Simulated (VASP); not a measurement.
Calculation: r2SCAN meta-GGA, VASP's PBE PAW potentials (set 64) (plane waves; VASP 6.6.1).

Input for VASP

### INCAR
```
! general
SYSTEM   =  C
PREC     =  Accurate
ENCUT    =  520
LREAL    =  .FALSE.
LASPH    =  .TRUE.

! electronic loop
EDIFF    =  1E-6
NELM     =  100
ALGO     =  Normal
LMIXTAU  =  .TRUE.

! smearing
ISMEAR   =  0
SIGMA    =  0.05

! functional
METAGGA  =  R2SCAN

! ions
IBRION   =  2
NSW      =  60
ISIF     =  3
EDIFFG   =  -0.01

! output
LWAVE    =  .FALSE.
LCHARG   =  .FALSE.
```

POSCAR:
```
C
1
    1.2242093610     0.7067970675     2.8104823152
   -1.2242093610     0.7067970675     2.8104823152
   -0.0000000000    -1.4135956149     2.8104824459
C
2
Direct
  0.1661808113   0.1661808113   0.1661808153
  0.8338191887   0.8338191887   0.8338191847
```

KPOINTS:
```
Automatic mesh
0
Gamma
11 11 11
0 0 0
```

POTCAR, in this order: C (PBE.64 set). Program: vasp_std.

Energy and stress use the plane-wave basis of the starting cell.

Question: Estimate the energy per atom (σ→0), volume per atom.

Answer: 
```json
{
  "energy per atom (σ→0)": "-9.931 eV/atom",
  "volume_per_atom": "8.69 Å^3/atom"
}
```

### OSZICAR
```
...
DAV:   5    -0.198614527121E+02    0.75349E-06   -0.30346E-07  2376   0.779E-03
  10 F= -.19861453E+02 E0= -.19861453E+02  d E =-.512393E-02
       N       E                     dE             d eps       ncg     rms          rms(c)
DAV:   1    -0.198614649655E+02   -0.11500E-04   -0.67123E-04  2352   0.255E-01    0.840E-03
DAV:   2    -0.198614623408E+02    0.26247E-05   -0.59060E-06  2968   0.247E-02    0.466E-03
DAV:   3    -0.198614602924E+02    0.20484E-05   -0.43963E-06  2704   0.212E-02    0.153E-03
DAV:   4    -0.198614612727E+02   -0.98033E-06   -0.17997E-06  2352   0.182E-02
  11 F= -.19861461E+02 E0= -.19861461E+02  d E =-.856063E-05
```

The structure was generated: C was put into the A7 type (R-3m). Its layers relax to flat sheets, which makes it rhombohedral (ABC-stacked) graphite. The cell grows from 14.59 to 17.38 Å^3 on the plane waves of the starting cell, so the effective cutoff falls on the way, and the final volume and energy carry a basis error. A fresh run from the final cell would reduce it. Symmetry was kept, so distortions that lower it aren't found. The start is the result of an earlier pass.
